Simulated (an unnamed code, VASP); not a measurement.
# Hf36S (S/Hf(0001)) in two plane-wave programs, part 2 of 2

Wanted: the spread between two codes on one cell, functional and k mesh. Of the first pair: The structure shown is the start of the unnamed-code relaxation below; VASP solves that cell, so the two are compared at the walk's first step.

VASP 6.6.1 and the unnamed code.

So far. Step 4 (Side by side): The forces differ by 17 meV/Å r.m.s., which is 3.1 % of the r.m.s. force of 0.550 eV/Å (both taken over all components). Where the cell holds vacuum, a pressure given here is an average over it and none of the material. Step 5 (unnamed code: relaxation, PBEsol): This is the run of step 2 again, met here at its other cell.

## Step 6: VASP: single point, PBEsol, relaxed atoms in a fixed cell, pair 2

Level of this step: PBEsol; plane waves and PAW (Hf_pv, S) (VASP).

The same cell, functional, mesh and smearing now go to VASP, with its own data sets.

Input file INCAR:

```
SYSTEM = Hf36S
PREC = Accurate
ENCUT = 400
EDIFF = 1E-06
NELM = 120
ISMEAR = -1
SIGMA = 0.1
LREAL = Auto
ALGO = Normal
GGA = PS
NBANDS = 212
LASPH = .TRUE.
LORBIT = 11
LWAVE = .FALSE.
LCHARG = .FALSE.
ISIF = 2
LDIPOL = .TRUE.
IDIPOL = 3
DIPOL = 0.5 0.5 0.466
LVHAR = .TRUE.
GGA_COMPAT = .FALSE.
NELMDL = -8
KPAR = 4
```

Input file POSCAR:

```
Hf36S
1.0
    9.6000000000      0.0000000000      0.0000000000
    4.8000000000      8.3138438763      0.0000000000
    0.0000000000      0.0000000000     27.7227404283
Hf S
36 1
Direct
    0.2222222222      0.2222222222      0.3246432301
    0.0000000000      1.0000000000      0.4159473350
    0.2212249557      0.2212249557      0.5099108478
    0.9954652387      0.9954652387      0.5948247220
    0.2222222222      0.5555555556      0.3246432301
    0.0000000000      0.3333333333      0.4159473350
    0.2211729122      0.5560802106      0.5081892488
    0.9954652387      0.3424028560      0.5948247220
    0.2222222222      0.8888888889      0.3246432301
    1.0000000000      0.6666666667      0.4159473350
    0.2212249557      0.8908834219      0.5099108478
    0.9997456121      0.6667938606      0.5921671734
    0.5555555556      0.2222222222      0.3246432301
    0.3333333333      1.0000000000      0.4159473350
    0.5560802106      0.2211729122      0.5081892488
    0.3424028560      0.9954652387      0.5948247220
    0.5555555556      0.5555555556      0.3246432301
    0.3333333333      0.3333333333      0.4159473350
    0.5560802106      0.5560802106      0.5081892488
    0.3356075621      0.3356075621      0.5926628629
    0.5555555556      0.8888888889      0.3246432301
    0.3333333333      0.6666666667      0.4159473350
    0.5563793521      0.8884769906      0.5076851136
    0.3356075621      0.6621182091      0.5926628629
    0.8888888889      0.2222222222      0.3246432301
    0.6666666667      1.0000000000      0.4159473350
    0.8908834219      0.2212249557      0.5099108478
    0.6667938606      0.9997456121      0.5921671734
    0.8888888889      0.5555555556      0.3246432301
    0.6666666667      0.3333333333      0.4159473350
    0.8884769906      0.5563793521      0.5076851136
    0.6621182091      0.3356075621      0.5926628629
    0.8888888889      0.8888888889      0.3246432301
    0.6666666667      0.6666666667      0.4159473350
    0.8884769906      0.8884769906      0.5076851136
    0.6667938606      0.6667938606      0.5921671734
    0.1111111111      0.1111111111      0.6531635020
```

Input file KPOINTS:

```
Automatic mesh
0
Gamma
4 4 1
0 0 0
```

PAW data sets: Hf_pv and S (PBE family, release 64).

Launch:

```sh
> mpirun -np 4 vasp_std
```

The program printed:

```text
[banner, memory and clock lines left out]
running    4 mpi-ranks, on    1 nodes
[...]
[... a notice as in an earlier step ...]

 LDA part: xc-table for (Slater+PW92), standard interpolation
 POSCAR, INCAR and KPOINTS ok, starting setup
[...]
entering main loop
       N       E                     dE             d eps       ncg     rms          rms(c)
DAV:   1     0.160028920913E+04    0.16003E+04   -0.17975E+05  2256   0.118E+03
DAV:   2    -0.233724825521E+03   -0.18340E+04   -0.17871E+04  1936   0.306E+02
DAV:   3    -0.384828362038E+03   -0.15110E+03   -0.14534E+03  2160   0.619E+01
DAV:   4    -0.396939226163E+03   -0.12111E+02   -0.11613E+02  2376   0.141E+01
[...]
DAV:  58    -0.366995441162E+03   -0.10587E-04   -0.34812E-06  1488   0.294E-03    0.832E-02
DAV:  59    -0.366995452951E+03   -0.11788E-04   -0.83004E-06  1664   0.496E-03    0.574E-02
DAV:  60    -0.366995453685E+03   -0.73446E-06   -0.29498E-06  1336   0.303E-03
   1 F= -.36699545E+03 E0= -.36613970E+03  d E =-.171151E+01
```

OUTCAR, selected parts (step 6):

```text
  Total      -31.8275695    -31.8275695    -22.4400764      0.0000000      0.0000000      0.0000000
  in kB      -23.0464905    -23.0464905    -16.2489633      0.0000000      0.0000000      0.0000000
  external PRESSURE =     -20.7806481 kB  Pullay stress =       0.0000000 kB

 POSITION                                       TOTAL-FORCE (eV/Angst)
 -----------------------------------------------------------------------------------
      3.20000      1.84752      9.00000         0.010384      0.005995      0.916225
      0.00000      0.00000     11.53120         0.003055      0.001764     -0.774879
      3.18564      1.83923     14.13613        -0.001352     -0.000781      0.020429
     14.33470      8.27614     16.49017         0.015725      0.009079     -0.027281
      4.80000      4.61880      9.00000        -0.007610      0.004394      0.925942
      1.60000      2.77128     11.53120         0.000000     -0.003527     -0.774879
      4.79244      4.62316     14.08840         0.001229     -0.000709      0.018978
     11.20000      2.84668     16.49017         0.000000     -0.018157     -0.027281
      6.40000      7.39008      9.00000        -0.000000     -0.011991      0.916225
      3.20000      5.54256     11.53120         0.012743     -0.007357     -1.019678
      6.40000      7.40667     14.13613         0.000000      0.001562      0.020429
     12.79817      5.54362     16.41650        -0.003134      0.001810     -0.039993
      6.40000      1.84752      9.00000         0.000000     -0.008788      0.925942
      3.20000      0.00000     11.53120        -0.003055      0.001764     -0.774879
[...]
-----------------------------------------------------------------------------------
    total drift:                                0.000035      0.000020      0.007054

  FREE ENERGIE OF THE ION-ELECTRON SYSTEM (eV)
  ---------------------------------------------------
  free  energy   TOTEN  =      -366.9954536850 eV

  energy  without entropy=     -365.2839418331  energy(sigma->0) =     -366.13969776

[... 2 parts as in an earlier step ...]

[... 1 further part left out ...]
[key lines of the parts left out:]
E-fermi :  -0.9295
```

## Step 7: Comparison

What differs besides the data sets and the points named for the pairs above, as far as they apply: the data sets hold 942 valence electrons in the unnamed code (on its default PAW (the set named soft_2) files) and 366 in VASP. Total energies have different zeros and are not compared.

The two programs side by side:

| quantity | unnamed code | VASP | difference |
| --- | --- | --- | --- |
| work function, lower of the two faces (eV) | 4.45 | 4.45 | 0.00 |
| work function, higher of the two faces (eV) | 4.46 | 4.46 | 0.00 |

Forces on 10 of the 37 atoms, those with the largest forces and the largest differences (eV/Å; atoms numbered as in POSCAR):

| atom | unnamed code x, y, z | VASP x, y, z |
| --- | --- | --- |
| Hf5 | -0.008, 0.004, 0.892 | -0.008, 0.004, 0.926 |
| Hf9 | 0.000, -0.012, 0.883 | 0.000, -0.012, 0.916 |
| Hf10 | 0.013, -0.007, -1.006 | 0.013, -0.007, -1.020 |
| Hf12 | -0.003, 0.002, 0.002 | -0.003, 0.002, -0.040 |
| Hf13 | 0.000, -0.009, 0.892 | 0.000, -0.009, 0.926 |
| Hf17 | 0.008, 0.004, 0.892 | 0.008, 0.004, 0.926 |
| Hf26 | 0.000, 0.015, -1.006 | 0.000, 0.015, -1.020 |
| Hf28 | 0.000, -0.003, 0.002 | 0.000, -0.004, -0.040 |
| Hf34 | -0.013, -0.007, -1.006 | -0.013, -0.007, -1.020 |
| Hf36 | 0.003, 0.002, 0.002 | 0.003, 0.002, -0.040 |

The forces differ by 16 meV/Å r.m.s., which is 4.4 % of the r.m.s. force of 0.365 eV/Å (both taken over all components). VASP's last cycles still show a density residual of 6e-03, so its state may not be settled. Where the cell holds vacuum, a pressure given here is an average over it and none of the material.

## Step 8: Results

```yaml
r_m_s_force_difference_single_point_pbesol_start_cell_pair_1: 3.1 % of the r.m.s. force
r_m_s_force_difference_single_point_pbesol_relaxed_atoms_in_a_fixed_cell_pair_2: 4.4 % of the r.m.s. force
```

**Reading.** The r.m.s. force difference is 4.4 % of the r.m.s. force (single point, PBEsol, relaxed atoms in a fixed cell, pair 2), beyond the 3 % picked in this series as the mark of a large difference. The data sets hold unlike numbers of valence electrons (942 in the unnamed code and 366 in VASP), so part of the differences may come from the potentials. What causes the difference of the single point, PBEsol, start cell, pair 1 pair stays open here. What causes the difference of the single point, PBEsol, relaxed atoms in a fixed cell, pair 2 pair stays open here. Such differences can come from data sets, numerical settings and the points named under the comparisons, not from the functional's error against experiment.

[Lines on the potential files, build, host, timing and source positions are cut from VASP's logs without a mark.]

[Logs are printed without paths, hosts, clocks, repeated set-up lines and the standing remarks that a program may print on its own settings, such as how far it seeks lower states.]

[Hosts, paths, dates, database ids (printed as entryN), source tags and the programs' standing remarks are cut or masked in the printed files.]

[VASP runs that did not converge can be left out without a line of their own.]
